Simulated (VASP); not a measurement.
**A VASP study of SiC (Moissanite) (PBE + D3(BJ)): structure first, properties next**

Wanted: the relaxed cell of SiC (Moissanite) and its properties. The steps: full relaxation (PBE + D3(BJ)), density, ELF and potential (PBE + D3(BJ)), bands along the symmetry lines (PBE + D3(BJ)), density of states (PBE + D3(BJ)), independent-particle dielectric function (PBE + D3(BJ)) and electric field gradients (PBE + D3(BJ)). The start is a cell from a database of measured crystal structures.

Program: VASP 6.6.1. Level of theory: PBE with D3(BJ); plane waves and PAW (Si, C). Results are calculated unless marked as measured.

## 1. The starting structure

Before any relaxation, the start is as follows. Symmetry: P6_3mc, No. 186, hexagonal system. Conventional cell: a = 3.076 Å, b = 3.076 Å, c = 5.048 Å, α = 90.00°, β = 90.00°, γ = 120.00°. Nearest to Si lie 4 C at 1.87 to 1.94 Å. C has 4 Si at 1.87 to 1.94 Å nearest. Farther neighbours are not listed.

## 2. Full relaxation (PBE + D3(BJ))

The start need not lie at this functional's minimum. ISIF = 3 frees volume, shape and positions, and EDIFFG sets the threshold on forces and stress at which the search stops. PBE, the usual starting point, adds the gradient of the density. A dispersion term adds the long-range attraction that semilocal functionals lack. D3 with Becke-Johnson damping keeps a finite attraction at short range.

INCAR

```
SYSTEM = SiC
PREC = Accurate
ENCUT = 520
EDIFF = 1E-06
NELM = 100
ISMEAR = 0
SIGMA = 0.05
LREAL = .FALSE.
ALGO = Normal
GGA = PE
IVDW = 12
NBANDS = 14
LORBIT = 11
LWAVE = .FALSE.
LCHARG = .FALSE.
KPAR = 4
IBRION = 2
NSW = 60
ISIF = 3
EDIFFG = -0.01
```

POSCAR

```
SiC
1.0
    3.0760000000      0.0000000000      0.0000000000
   -1.5380000000      2.6638941420      0.0000000000
    0.0000000000      0.0000000000      5.0480000000
Si C
2 2
Direct
    0.3333333333      0.6666666667      0.0000000000
    0.6666666667      0.3333333333      0.5000000000
    0.3333333333      0.6666666667      0.3850000000
    0.6666666667      0.3333333333      0.8850000000
```

KPOINTS

```
Automatic mesh
0
Gamma
10 10 5
0 0 0
```

Potentials, in the order of the species: Si and C (PBE family, release 64).

Run with:

```console
$ mpirun -np 4 vasp_std
```

The program printed:

```text
[banner, memory and clock lines left out]
running    4 mpi-ranks, on    1 nodes
 distrk:  each k-point on    1 cores,    4 groups
 distr:  one band on    1 cores,    1 groups

 POSCAR found type information on POSCAR SiC
 POSCAR found :  2 types and       4 ions
 LDA part: xc-table for (Slater+PW92), standard interpolation
 POSCAR, INCAR and KPOINTS ok, starting setup
 FFT: planning ... GRIDC
 FFT: planning ... GRID_SOFT
 FFT: planning ... GRID
 WAVECAR not read
 entering main loop
       N       E                     dE             d eps       ncg     rms          rms(c)
DAV:   1     0.291189225786E+02    0.29119E+02   -0.71499E+03  1176   0.102E+03
DAV:   2    -0.308812789424E+02   -0.60000E+02   -0.55079E+02  1612   0.174E+02
DAV:   3    -0.337836276688E+02   -0.29023E+01   -0.28895E+01  1632   0.358E+01
DAV:   4    -0.338110037916E+02   -0.27376E-01   -0.27371E-01  1308   0.424E+00
DAV:   5    -0.338113447705E+02   -0.34098E-03   -0.34096E-03  1638   0.444E-01    0.125E+01
DAV:   6    -0.301671216451E+02    0.36442E+01   -0.85424E+00  1482   0.179E+01    0.564E+00
DAV:   7    -0.300840453534E+02    0.83076E-01   -0.10479E+00  1632   0.638E+00    0.247E+00
DAV:   8    -0.300680068542E+02    0.16038E-01   -0.50237E-02  1374   0.151E+00    0.609E-01
DAV:   9    -0.300667736469E+02    0.12332E-02   -0.78248E-03  1518   0.624E-01    0.128E-01
DAV:  10    -0.300670629998E+02   -0.28935E-03   -0.84554E-04  1488   0.189E-01    0.570E-02
DAV:  11    -0.300670866883E+02   -0.23689E-04   -0.10163E-04  1344   0.757E-02    0.132E-02
DAV:  12    -0.300670876994E+02   -0.10111E-05   -0.51724E-06  1542   0.163E-02    0.347E-03
DAV:  13    -0.300670882055E+02   -0.50606E-06   -0.36659E-07   882   0.446E-03
   1 F= -.31270143E+02 E0= -.31270143E+02  d E =-.312701E+02
 curvature:   0.00 expect dE= 0.000E+00 dE for cont linesearch  0.000E+00
 trial: gam= 0.00000 g(F)=  0.109E+00 g(S)=  0.148E-01 ort = 0.000E+00 (trialstep = 0.100E+01)
 search vector abs. value=  0.124E+00
 bond charge predicted
       N       E                     dE             d eps       ncg     rms          rms(c)
DAV:   1    -0.300828313817E+02   -0.15744E-01   -0.85823E+00  1254   0.222E+01    0.130E+00
DAV:   2    -0.300702623580E+02    0.12569E-01   -0.16072E-01  1590   0.310E+00    0.568E-01
DAV:   3    -0.300589827497E+02    0.11280E-01   -0.16037E-02  1464   0.112E+00    0.160E-01
DAV:   4    -0.300589616506E+02    0.21099E-04   -0.51917E-03  1620   0.480E-01    0.112E-01
DAV:   5    -0.300589615551E+02    0.95517E-07   -0.17029E-04  1314   0.100E-01    0.804E-02
DAV:   6    -0.300589621585E+02   -0.60341E-06   -0.26729E-05  1584   0.391E-02    0.147E-02
DAV:   7    -0.300589578538E+02    0.43047E-05   -0.88876E-06  1458   0.249E-02    0.632E-03
DAV:   8    -0.300589581364E+02   -0.28263E-06   -0.13111E-06   980   0.726E-03
   2 F= -.31273935E+02 E0= -.31273935E+02  d E =-.379223E-02
[...]
3 F= -.31304414E+02 E0= -.31304414E+02  d E =-.342712E-01
[...]
4 F= -.31307253E+02 E0= -.31307253E+02  d E =-.283888E-02
[...]
5 F= -.31307344E+02 E0= -.31307344E+02  d E =-.293018E-02
[...]
6 F= -.31307354E+02 E0= -.31307354E+02  d E =-.993180E-05
 trial-energy change:   -0.000010  1 .order   -0.000014   -0.000119    0.000091
 step:   0.4972(harm=  0.4972)  dis= 0.00019  next Energy=   -31.307378 (dE=-0.336E-04)
 bond charge predicted
       N       E                     dE             d eps       ncg     rms          rms(c)
DAV:   1    -0.300969848029E+02    0.95047E-03   -0.38302E-04  1278   0.158E-01    0.209E-02
DAV:   2    -0.300969797962E+02    0.50066E-05   -0.10933E-05  1440   0.238E-02    0.106E-02
DAV:   3    -0.300969790158E+02    0.78038E-06   -0.30054E-06  1326   0.111E-02
   7 F= -.31307376E+02 E0= -.31307376E+02  d E =-.314037E-04
 curvature:  -0.25 expect dE=-0.122E-07 dE for cont linesearch -0.118E-08
 trial: gam= 0.00412 g(F)=  0.440E-09 g(S)=  0.476E-07 ort =-0.799E-06 (trialstep = 0.803E+00)
 search vector abs. value=  0.439E-07
 reached required accuracy - stopping structural energy minimisation
```

The job ended after 21 s (4 MPI ranks of Intel Xeon Platinum 8175M at 2.50GHz (Skylake/Cascade Lake), shared host; peak memory 0.68 GiB).

The logs omit lines about the potential files and the build; timing stands in the text.

From OUTCAR (step 2):

```text
ion  position               nearest neighbor table
   1  0.333  0.667  0.000-   4 1.87   4 1.87   4 1.87   3 1.94   2 3.09   2 3.09   2 3.09   2 3.09
                             2 3.09   2 3.09
   2  0.667  0.333  0.500-   3 1.87   3 1.87   3 1.87   4 1.94   1 3.09   1 3.09   1 3.09   1 3.09
                             1 3.09   1 3.09
   3  0.333  0.667  0.385-   2 1.87   2 1.87   2 1.87   1 1.94
   4  0.667  0.333  0.885-   1 1.87   1 1.87   1 1.87   2 1.94

  LATTYP: Found a hexagonal cell.
 ALAT       =     3.0760000000
 C/A-ratio  =     1.6410923277

 Subroutine GETGRP returns: Found 12 space group operations
 (whereof  6 operations were pure point group operations)

The static configuration has the point symmetry C_3v.
 The point group associated with its full space group is C_6v.

 Found     42 irreducible k-points:

   k-points           NKPTS =     42   k-points in BZ     NKDIM =     42   number of bands    NBANDS=     14

   dimension x,y,z NGX =    24 NGY =   24 NGZ =   40
   dimension x,y,z NGXF=    48 NGYF=   48 NGZF=   80

   ENCUT  =  520.0 eV  38.22 Ry    6.18 a.u.   5.72  5.72  9.39*2*pi/ulx,y,z

   NELECT =      16.0000    total number of electrons

 k-points in reciprocal lattice and weights: Automatic mesh
   0.00000000  0.00000000  0.00000000       0.002
   0.10000000 -0.00000000  0.00000000       0.012
   0.20000000 -0.00000000  0.00000000       0.012
   0.30000000  0.00000000  0.00000000       0.012
   0.40000000 -0.00000000  0.00000000       0.012
   0.50000000  0.00000000  0.00000000       0.006
   0.10000000  0.10000000  0.00000000       0.012
   0.20000000  0.10000000  0.00000000       0.024
   0.30000000  0.10000000  0.00000000       0.024
[...]
0.40000000  0.20000000  0.40000000       0.024
   0.30000000  0.30000000  0.40000000       0.024

 Edisp (eV)   -1.20942

 average (electrostatic) potential at core
       1 -80.2877       2 -80.2877       3 -44.6726       4 -44.6726

 E-fermi :   8.6025

 k-point     1 :       0.0000    0.0000    0.0000
  band No.  band energies     occupation
    ...
      4       7.0088      2.00000
      5       7.0088      2.00000
      6       8.2155      2.00000
      7       8.3289      2.00000
      8       8.3289      2.00000
      9      13.1823      0.00000
     10      14.6029      0.00000
     11      15.0296      0.00000
     12      15.0296      0.00000
     13      16.1262      0.00000
    ...

 k-point     2 :       0.1000   -0.0000    0.0000
  band No.  band energies     occupation
    ...
      4       6.0621      2.00000
      5       6.7137      2.00000
      6       7.6838      2.00000
      7       8.0987      2.00000
      8       8.2311      2.00000
      9      13.6398      0.00000
     10      14.6034      0.00000
     11      15.1335      0.00000
     12      15.3825      0.00000
     13      16.2731      0.00000
    ...

 k-point     3 :       0.2000   -0.0000    0.0000
  band No.  band energies     occupation
    ...
      4       4.1674      2.00000
      5       6.1048      2.00000
      6       6.2143      2.00000
      7       7.6713      2.00000
      8       7.9205      2.00000
      9      12.8968      0.00000
     10      14.9118      0.00000
     11      15.4483      0.00000
     12      15.9698      0.00000
     13      16.0546      0.00000
    ...

 Edisp (eV)   -1.21040

  Total       0.00056     0.00056    -0.00183     0.00000     0.00000    -0.00000
  in kB       0.02168     0.02168    -0.07112     0.00000     0.00000    -0.00000
  external pressure =       -0.01 kB  Pullay stress =        0.00 kB

  energy-cutoff  :      520.00
  volume of cell :       41.12
      direct lattice vectors                 reciprocal lattice vectors
     3.069844316  0.000000000 -0.000000000     0.325749418  0.188071514  0.000000000
    -1.534922158  2.658563163 -0.000000000     0.000000000  0.376143029  0.000000000
     0.000000000  0.000000000  5.037784245     0.000000000  0.000000000  0.198499966

 POSITION                                       TOTAL-FORCE (eV/Angst)
 -----------------------------------------------------------------------------------
     -0.00000      1.77238      0.02319         0.000000      0.000000      0.000048
      1.53492      0.88619      2.54208        -0.000000     -0.000000      0.000048
     -0.00000      1.77238      1.91636        -0.000000      0.000000     -0.000048
      1.53492      0.88619      4.43525         0.000000     -0.000000     -0.000048
 -----------------------------------------------------------------------------------
    total drift:                               -0.000000     -0.000000     -0.000328

  FREE ENERGIE OF THE ION-ELECTRON SYSTEM (eV)
  ---------------------------------------------------
  free  energy   TOTEN  =       -31.3073757172 eV

  energy  without entropy=      -31.3073757172  energy(sigma->0) =      -31.30737572

 reached required accuracy - stopping structural energy minimisation

 total charge
# of ion       s       p       d       tot
------------------------------------------
    1        0.709   0.972   0.000   1.681
    2        0.709   0.972   0.000   1.681
    3        0.838   1.717   0.000   2.556
    4        0.838   1.717   0.000   2.556
--------------------------------------------------
tot          3.095   5.379   0.000   8.473

[... 3 further parts left out ...]
```

The gap is read on the k-mesh alone, so it is an upper bound where the band edges lie off the mesh, and a coarse mesh can show a gap where there is none. The run keeps the 12 symmetry operations of its start, so it cannot find a distortion of lower symmetry.

Step by step:

```
step  energy less that of the first step (eV)  largest force (eV/Å)  pressure (GPa)  volume (Å³)
   1                                   0.0000                0.7524           -1.04        41.36
   2                                  -0.0038                0.6990            1.10        40.96
   3                                  -0.0343                0.0666           -0.20        41.15
   4                                  -0.0371                0.0048            0.31        41.06
   5                                  -0.0372                0.0060            0.23        41.07
   6                                  -0.0372                0.0046           -0.18        41.15
   7                                  -0.0372                0.0000            0.00        41.12
```

```
conventional cell, symmetrised  before  after  change
                         a (Å)   3.076  3.070  -0.2 %
                         b (Å)   3.076  3.070  -0.2 %
                         c (Å)   5.048  5.038  -0.2 %
              volume (Å³/atom)   10.34  10.28  -0.6 %
```

The atoms that moved most (Å, as changes of fractional coordinates times the final cell):

```
atom     dx     dy      dz  length
 Si1  0.000  0.000   0.023   0.023
  C3  0.000  0.000  -0.023   0.023
  C4  0.000  0.000  -0.023   0.023
 Si2  0.000  0.000   0.023   0.023
```

Final coordinates:

```cif
data_structure
_symmetry_space_group_name_H-M 'P 1'
_symmetry_Int_Tables_number 1
_cell_length_a 3.0698
_cell_length_b 3.0698
_cell_length_c 5.0378
_cell_angle_alpha 90.000
_cell_angle_beta 90.000
_cell_angle_gamma 120.000
_cell_volume 41.12
loop_
_atom_site_label
_atom_site_type_symbol
_atom_site_fract_x
_atom_site_fract_y
_atom_site_fract_z
_atom_site_occupancy
Si1 Si 0.33333 0.66667 0.00460 1
Si2 Si 0.66667 0.33333 0.50460 1
C3 C 0.33333 0.66667 0.38040 1
C4 C 0.66667 0.33333 0.88040 1
```

Numbers from this step:

- electrons: 16
- bands: 14
- irreducible k-points: 42
- symmetry operations: 12
- free energy (TOTEN): -31.31 eV
- Fermi energy: 8.602 eV
- pressure: -9.25e-4 GPa
- metallic, judged on the points sampled: no
- valence top at k: 0, 0, 0
- conduction bottom at k: 0.3, 0.3, 0
- least direct gap at k: 0.5, 0, 0
- SCF cycles over all ionic steps: 45
- gap on the k-mesh: 2.420 eV
- least direct gap on the k-mesh: 3.982 eV

It ends with forces under 0.001 eV/Å and a pressure of 0.00 GPa. The volume lies -0.6 % from that of the database's start, part of which can be the thermal and zero-point expansion of its experiment.

(Part 1 of 4 ends here.)

[Lines on the potential files, build, host, timing and source positions are cut from VASP's logs without a mark.]

[Logs are printed without paths, hosts, clocks, repeated set-up lines and the standing remarks that a program may print on its own settings, such as how far it seeks lower states.]

[Hosts, paths, dates, database ids (printed as entryN), source tags and the programs' standing remarks are cut or masked in the printed files.]

[A measured line is paired with the nearest computed mode of its activity, which favours agreement.]

[In band tables of VASP the shares of atoms and orbitals are scaled to a sum of 1 inside the atoms' spheres.]
